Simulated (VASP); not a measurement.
# A VASP 6.6.1 single-point calculation on Cu2S

INCAR

```
NSW = 0
IBRION = -1
ENCUT = 520
GGA = CA
EDIFF = 1E-7
LWAVE = .FALSE.
ISIF = 2
SIGMA = 0.2
NELM = 77
LCHARG = .FALSE.
LASPH = .TRUE.
LREAL = .FALSE.
ISMEAR = -5
NBANDS = 21
PREC = Accurate
```

KPOINTS

```
KPOINTS created by Atomic Simulation Environment
0
Monkhorst-Pack
8 8 8
0 0 0
```

POSCAR

```
S  Cu
 1.0000000000000000
     0.0000000000000000    2.7645764564161022    2.7645764564161022
     2.7645764564161022    0.0000000000000000    2.7645764564161022
     2.7645764564161022    2.7645764564161022    0.0000000000000000
 S   Cu
   1   2
Cartesian
 -0.0000000000000000  0.0000000000000000  0.0000000000000000
  1.3822882282080509  1.3822882282080509  1.3822882282080509
  4.1468646846241528  4.1468646846241528  4.1468646846241528
```

The recommended LDA PAW datasets give the neutral cell 28 valence electrons.

Command

```
mpirun -np 1 vasp_std
```

OSZICAR

```
N       E                     dE             d eps       ncg     rms          rms(c)
DAV:   1     0.186301282953E+03    0.18630E+03   -0.12657E+04  2576   0.197E+03
DAV:   2    -0.593020310171E+00   -0.18689E+03   -0.17824E+03  2540   0.330E+02
DAV:   3    -0.151972914132E+02   -0.14604E+02   -0.14030E+02  3171   0.110E+02
DAV:   4    -0.157329327956E+02   -0.53564E+00   -0.53354E+00  3366   0.199E+01
DAV:   5    -0.157487188167E+02   -0.15786E-01   -0.15796E-01  3432   0.302E+00    0.135E+01
DAV:   6    -0.153547948195E+02    0.39392E+00   -0.17341E+01  3000   0.101E+02    0.801E+00
DAV:   7    -0.143756322061E+02    0.97916E+00   -0.43671E+00  3027   0.577E+01    0.331E+00
DAV:   8    -0.143724632638E+02    0.31689E-02   -0.19716E-01  4027   0.761E+00    0.124E+00
DAV:   9    -0.143587338498E+02    0.13729E-01   -0.42477E-02  3331   0.521E+00    0.124E-01
DAV:  10    -0.143588349416E+02   -0.10109E-03   -0.24769E-03  3572   0.471E-01    0.102E-01
DAV:  11    -0.143588285356E+02    0.64060E-05   -0.25263E-04  3452   0.348E-01    0.278E-02
DAV:  12    -0.143588188739E+02    0.96618E-05   -0.27120E-05  3510   0.124E-01    0.199E-02
DAV:  13    -0.143588179490E+02    0.92491E-06   -0.35680E-06  4124   0.335E-02    0.860E-03
DAV:  14    -0.143588178734E+02    0.75552E-07   -0.12903E-06  4040   0.252E-02    0.344E-03
DAV:  15    -0.143588178512E+02    0.22239E-07   -0.96822E-08  1810   0.586E-03
   1 F= -.14358818E+02 E0= -.14358818E+02  d E =0.000000E+00
```

From OUTCAR

```
k-points           NKPTS =     60   k-points in BZ     NKDIM =     60   number of bands    NBANDS=     21

   NELECT =      28.0000    total number of electrons

   dimension x,y,z NGX =    30 NGY =   30 NGZ =   30
   dimension x,y,z NGXF=    60 NGYF=   60 NGZF=   60

  energy-cutoff  :      520.00
  volume of cell :       42.26
      direct lattice vectors                 reciprocal lattice vectors
     0.000000000  2.764576456  2.764576456    -0.180859531  0.180859531  0.180859531
     2.764576456  0.000000000  2.764576456     0.180859531 -0.180859531  0.180859531
     2.764576456  2.764576456  0.000000000     0.180859531  0.180859531 -0.180859531

 k-points in reciprocal lattice and weights: KPOINTS created by Atomic Simulation Env
   0.06250000  0.06250000  0.06250000       0.004
   0.18750000  0.06250000  0.06250000       0.012
   0.31250000  0.06250000  0.06250000       0.012
   0.43750000  0.06250000  0.06250000       0.012
  -0.43750000  0.06250000  0.06250000       0.012
  -0.31250000  0.06250000  0.06250000       0.012
  -0.18750000  0.06250000  0.06250000       0.012
  -0.06250000  0.06250000  0.06250000       0.012
   ...

 E-fermi :   7.3259

 k-point     1 :       0.0625    0.0625    0.0625
  band No.  band energies     occupation
      1      -8.0737      2.00000
      2       1.4046      2.00000
      3       1.4941      2.00000
      4       1.4941      2.00000
      5       3.3977      2.00000
      6       3.3977      2.00000
      7       4.8525      2.00000
      8       4.8616      2.00000
      9       4.8616      2.00000
     10       5.3224      2.00000
     11       5.3224      2.00000
     12       6.3414      2.00000
     13       7.2809      2.00000
     14       7.2809      2.00000
     15       7.3817      0.00000
     16      10.5604      0.00000
     17      10.7113      0.00000
     18      10.7113      0.00000
     19      16.3654      0.00000
     20      16.8130      0.00000
     21      16.8130      0.00000

 k-point     2 :       0.1875    0.0625    0.0625
  band No.  band energies     occupation
      1      -7.9226      2.00000
      2       1.0373      2.00000
      3       1.5312      2.00000
      4       1.5357      2.00000
      5       3.4549      2.00000
      6       3.4833      2.00000
      7       4.7229      2.00000
      8       4.7761      2.00000
      9       4.8162      2.00000
     10       5.1210      2.00000
     11       5.2321      2.00000
     12       6.0458      2.00000
     13       6.8427      2.00000
     14       7.1814      2.00000
     15       7.7889      0.00000
     16      10.5044      0.00000
     17      11.1922      0.00000
     18      11.2194      0.00000
     19      15.4897      0.00000
     20      16.2873      0.00000
     21      17.1272      0.00000

 ...

  Total       -1.8553665     -1.8553665     -1.8553665      0.0000000      0.0000000      0.0000000
  in kB      -70.3435825    -70.3435825    -70.3435825      0.0000000      0.0000000      0.0000000
  external PRESSURE =     -70.3435825 kB  Pullay stress =       0.0000000 kB

 POSITION                                       TOTAL-FORCE (eV/Angst)
 -----------------------------------------------------------------------------------
      0.00000      0.00000      0.00000        -0.000000      0.000000     -0.000000
      1.38229      1.38229      1.38229        -0.000000      0.000000     -0.000000
      4.14686      4.14686      4.14686         0.000000     -0.000000      0.000000
 -----------------------------------------------------------------------------------
    total drift:                               -0.000000      0.000000      0.000000

  FREE ENERGIE OF THE ION-ELECTRON SYSTEM (eV)
  ---------------------------------------------------
  free  energy   TOTEN  =       -14.3588178512 eV

  energy  without entropy=      -14.3588178512  energy(sigma->0) =      -14.35881785
```

It converged. Results: gap between bands v and c on the k mesh 0.10 eV; least direct gap on the k mesh 0.10 eV; pressure -7.0 GPa. Band v is the last that the valence electrons fill when counted band by band, and c is the next.

The shifted mesh misses Γ, so a band edge there is missed.

On sound settings LDA gives a gap of 0.00 eV on its mesh and a pressure of -7.1 GPa for the intended cell.

The run took about 48 s on one core of a shared host (Intel Xeon Platinum 8488C) and held 0.18 GiB at most.
